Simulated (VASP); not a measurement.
# Pd (Fd-3m) in VASP: density of states with PBE

Aim: the density of states of Pd with PBE.

Everything below comes from runs of VASP 6.6.1. Logs are shortened: lines on timing, memory, paths and dates and some standing lists are left out, and cuts for length are marked.

## Step 1: Starting point

Symmetry: Fd-3m, No. 227, cubic system. The conventional cell has a = 5.811 Å, b = 5.811 Å, c = 5.811 Å, α = 90.00°, β = 90.00°, γ = 90.00°. Pd (site symmetry -43m) is surrounded by 4 Pd at 2.52 Å.

This isn't the form of Pd at room conditions, which is fcc.

## Step 2: Density of states, PBE

Input file POSCAR:

```
Pd
1.0
    0.0000000000      2.9056008059      2.9056008059
    2.9056008059      0.0000000000      2.9056008059
    2.9056008059      2.9056008059      0.0000000000
Pd
2
Direct
   -0.1250000000     -0.1250000000     -0.1250000000
    0.1250000000      0.1250000000      0.1250000000
```

Input file INCAR.step1:

```
PREC     = Accurate       # precision mode
ENCUT    = 520            # plane-wave cutoff, eV
EDIFF    = 1E-6           # SCF threshold, eV
ISMEAR   = -1             # smearing method
SIGMA    = 0.08           # smearing width, eV
LREAL    = False          # projectors in reciprocal space
LASPH    = True           # aspherical terms in the spheres
NELM     = 80             # most SCF steps
ALGO     = Normal         # electronic algorithm
ISIF     = 2              # what is computed and relaxed
LWAVE    = False          # write WAVECAR
LCHARG   = True           # write CHGCAR
LMAXMIX  = 4              # l up to which the mixer works
GGA      = PE             # functional
NBANDS   = 17             # bands
```

Input file KPOINTS.step1:

```
regular mesh
0
Gamma
  12 12 12
```

Input file INCAR.step2:

```
PREC     = Accurate       # precision mode
ENCUT    = 520            # plane-wave cutoff, eV
EDIFF    = 1E-6           # SCF threshold, eV
ISMEAR   = -5             # smearing method
SIGMA    = 0.08           # smearing width, eV
LREAL    = False          # projectors in reciprocal space
LASPH    = True           # aspherical terms in the spheres
NELM     = 80             # most SCF steps
ALGO     = Normal         # electronic algorithm
ISIF     = 2              # what is computed and relaxed
LWAVE    = False          # write WAVECAR
LCHARG   = False          # write CHGCAR
LMAXMIX  = 4              # l up to which the mixer works
GGA      = PE             # functional
LORBIT   = 11             # projections on sites
NBANDS   = 17             # bands
NEDOS    = 1001           # points of the DOS
ICHARG   = 11             # starting density
```

Input file KPOINTS.step2:

```
regular mesh
0
Gamma
  18 18 18
```

Potentials or basis: VASP PAW PBE potentials, release 64 (Pd).

On the command line:

```bash
$ cat potpaw_PBE.64/Pd/POTCAR > POTCAR
$ cp INCAR.step1 INCAR
$ cp KPOINTS.step1 KPOINTS
$ mpirun -np 1 vasp_std > vasp.out
$ cp INCAR.step2 INCAR
$ cp KPOINTS.step2 KPOINTS
$ mpirun -np 1 vasp_std > vasp.out
```

OUTCAR:

```text
PREC = Accurate
   ENCUT = 520
   EDIFF = 1E-6
   ISMEAR = -5
   LREAL = False
   LASPH = True
   NELM = 80
   ISIF = 2
   GGA = PE
   LORBIT = 11
   ICHARG = 11

 ion  position               nearest neighbor table
   1  0.875  0.875  0.875-   2 2.52   2 2.52   2 2.52   2 2.52
   2  0.125  0.125  0.125-   1 2.52   1 2.52   1 2.52   1 2.52

  LATTYP: Found a face centered cubic cell.
 ALAT       =     5.8112016118

  Lattice vectors:

 A1 = (   0.0000000000,   2.9056008059,   2.9056008059)
 A2 = (   2.9056008059,   0.0000000000,   2.9056008059)
 A3 = (   2.9056008059,   2.9056008059,   0.0000000000)

Analysis of symmetry for initial positions (statically):
=====================================================================
 Subroutine PRICEL returns:
 Original cell was already a primitive cell.

 Routine SETGRP: Setting up the symmetry group for a
 face centered cubic supercell.

 Subroutine GETGRP returns: Found 48 space group operations
 (whereof 12 operations were pure point group operations)
 out of a pool of 48 trial point group operations.

The static configuration has the point symmetry D_3d.
 The point group associated with its full space group is O_h .

Analysis of symmetry for dynamics (positions and initial velocities):
=====================================================================
 Subroutine PRICEL returns:
 Original cell was already a primitive cell.

 Routine SETGRP: Setting up the symmetry group for a
 face centered cubic supercell.

 Subroutine GETGRP returns: Found 48 space group operations
 (whereof 12 operations were pure point group operations)
 out of a pool of 48 trial point group operations.

The dynamic configuration has the point symmetry D_3d.
 The point group associated with its full space group is O_h .

 Subroutine INISYM returns: Found 48 space group operations
 (whereof 12 operations are pure point group operations),
 and found     1 'primitive' translations

----------------------------------------------------------------------------------------

                                     Primitive cell

  volume of cell :      49.0612

  direct lattice vectors                    reciprocal lattice vectors
[... 86 lines left out ...]
   LASPH  =      T    aspherical Exc in radial PAW
   ENCUT  =  520.0 eV  38.22 Ry    6.18 a.u.   7.64  7.64  7.64*2*pi/ulx,y,z
   NELM   =     80;   NELMIN=  2; NELMDL=  0     # of ELM steps
   EDIFF  = 0.1E-05   stopping-criterion for ELM
   LREAL  =      F    real-space projection
   EDIFFG = 0.1E-04   stopping-criterion for IOM
   NSW    =      0    number of steps for IOM
   IBRION =     -1    ionic relax: 0-MD 1-quasi-New 2-CG
   NFREE  =      0    steps in history (QN), initial steepest desc. (CG)
   ISIF   =      2    stress and relaxation
   ISYM   =      2    0-nonsym 1-usesym 2-fastsym
   POTIM  = 0.5000    time-step for ionic-motion
   TEBEG  =    0.0;   TEEND  =   0.0 temperature during run
   PSTRESS=    0.0 pullay stress
   NELECT =      20.0000    total number of electrons
   NUPDOWN=      -1.0000    fix difference up-down
   EMIN   =  10.00;   EMAX   =-10.00  energy-range for DOS
   EFERMI =   0.00;   METHOD = LEGACY
   ISMEAR =    -5;   SIGMA  =   0.08  broadening in eV -4-tet -1-fermi 0-gaus
   EFERMI_NEDOS =   21; number of points for ismear=-14 and -15
   IALGO  =     38    algorithm
   IMIX   =      4    mixing-type and parameters
     AMIX     =   0.40;   BMIX     =  1.00
     AMIX_MAG =   1.60;   BMIX_MAG =  1.00
  volume/ion in A,a.u.               =      24.53       165.54
  Fermi-wavevector in a.u.,A,eV,Ry     =   1.213870  2.293882 20.047921  1.473481
  Thomas-Fermi vector in A             =   2.349308
   LORBIT       =     11    0 simple, 1 ext, 2 COOP (PROOUT), +10 PAW based schemes
   GGA     = PE    functional components
   LHFCALC =     F    Hartree Fock is set to
   AEXX    =    0.0000 exact exchange contribution
   IVDW    =     0    specifies the selected vdW correction
   LEPSILON=     F    determine dielectric tensor
   LRPA    =     F    only Hartree local field effects (RPA)
 non-spin polarized calculation
 Fermi weights with tetrahedron method with Bloechl corrections
  energy-cutoff  :      520.00
  volume of cell :       49.06
 maximum number of plane-waves:      1363

 number of electron      20.0000002 magnetization

 Free energy of the ion-electron system (eV)
  ---------------------------------------------------
  ext. energy  EPLUGINS =         0.00000000
  ---------------------------------------------------
  free energy    TOTEN  =        -8.15067183 eV

  energy without entropy =       -8.15067183  energy(sigma->0) =       -8.15067183

 E-fermi :   3.8730     XC(G=0):  -9.9043

 val. band max:        3.8784659253   @ k =  -0.2778   0.3889   0.1111
 cond. band min:       3.8642717605   @ k =  -0.3333   0.2222   0.0000
 fundamental gap:     -0.0141941648
 Fermi energy:         3.8730193035

 k-point     1 :       0.0000    0.0000    0.0000
  band No.  band energies     occupation
      1      -0.5567      2.00000
      2       0.6271      2.00000
      3       0.6271      2.00000
      4       0.7476      2.00000
      5       0.7476      2.00000
      6       0.7476      2.00000
[... 457 lines left out ...]
      4       0.7923      2.00000
      5       0.9897      2.00000
      6       1.1453      2.00000
[... 9 lines left out ...]
     16      16.5982      0.00000
     17      16.6720      0.00000

 [... further k-points ...]
[... 5 lines left out ...]
  --------------------------------------------------------------------------------------
  -------------------------------------------------------------------------------------
  Total        0.0027529      0.0027529      0.0027529     -0.0000000      0.0000000     -0.0000000
  in kB        0.0899010      0.0899010      0.0899010     -0.0000000      0.0000000     -0.0000000
  external PRESSURE =       0.0899010 kB  Pullay stress =       0.0000000 kB

 VOLUME and BASIS-vectors are now :
 -----------------------------------------------------------------------------
  energy-cutoff  :      520.00
  volume of cell :       49.06
      direct lattice vectors                 reciprocal lattice vectors
     0.000000000  2.905600806  2.905600806    -0.172081450  0.172081450  0.172081450
     2.905600806  0.000000000  2.905600806     0.172081450 -0.172081450  0.172081450
     2.905600806  2.905600806  0.000000000     0.172081450  0.172081450 -0.172081450

 POSITION                                       TOTAL-FORCE (eV/Angst)
 -----------------------------------------------------------------------------------
      5.08480      5.08480      5.08480        -0.000000     -0.000000     -0.000000
      0.72640      0.72640      0.72640         0.000000      0.000000      0.000000
 -----------------------------------------------------------------------------------
    total drift:                                0.000000      0.000000     -0.000000

  FREE ENERGIE OF THE ION-ELECTRON SYSTEM (eV)
  ---------------------------------------------------
  free  energy   TOTEN  =        -8.1506718298 eV

  energy  without entropy=       -8.1506718298  energy(sigma->0) =       -8.15067183

 total charge

# of ion       s       p       d       tot
------------------------------------------
    1        0.487   0.288   8.521   9.295
    2        0.487   0.288   8.521   9.295
--------------------------------------------------
tot          0.973   0.575  17.042  18.591
```

Wall time 70 s (1 thread of Intel Xeon Platinum 8488C (Sapphire Rapids), shared host); peak memory 0.26 GiB.

What came out:

```yaml
Valence_electrons_inside_the_program's_atomic_spheres: Pd 9.29
```

States per cell in windows of 1 eV (zero at the Fermi level; states under -5 eV left out):
```csv
from (eV),total,Pd1_d,Pd2_d,Pd1_p,Pd2_p,Pd1_s,Pd2_s
-5.0,0.06,0.00,0.00,0.00,0.00,0.02,0.02
-4.0,6.33,2.79,2.79,0.05,0.05,0.13,0.13
-3.0,5.83,2.34,2.34,0.08,0.08,0.27,0.27
-2.0,3.82,1.63,1.63,0.09,0.09,0.04,0.04
-1.0,3.99,1.77,1.77,0.07,0.07,0.02,0.02
0.0,1.65,0.62,0.62,0.05,0.05,0.05,0.05
1.0,0.70,0.12,0.12,0.05,0.05,0.08,0.08
2.0,0.70,0.08,0.08,0.08,0.08,0.08,0.08
3.0,0.71,0.06,0.06,0.11,0.11,0.06,0.06
4.0,0.90,0.06,0.06,0.17,0.17,0.05,0.05
5.0,0.96,0.06,0.06,0.20,0.20,0.04,0.04
6.0,0.87,0.06,0.06,0.20,0.20,0.03,0.03
7.0,0.73,0.05,0.05,0.18,0.18,0.02,0.02
```

Caveat: tetrahedron occupations give inexact forces and stress in metals.
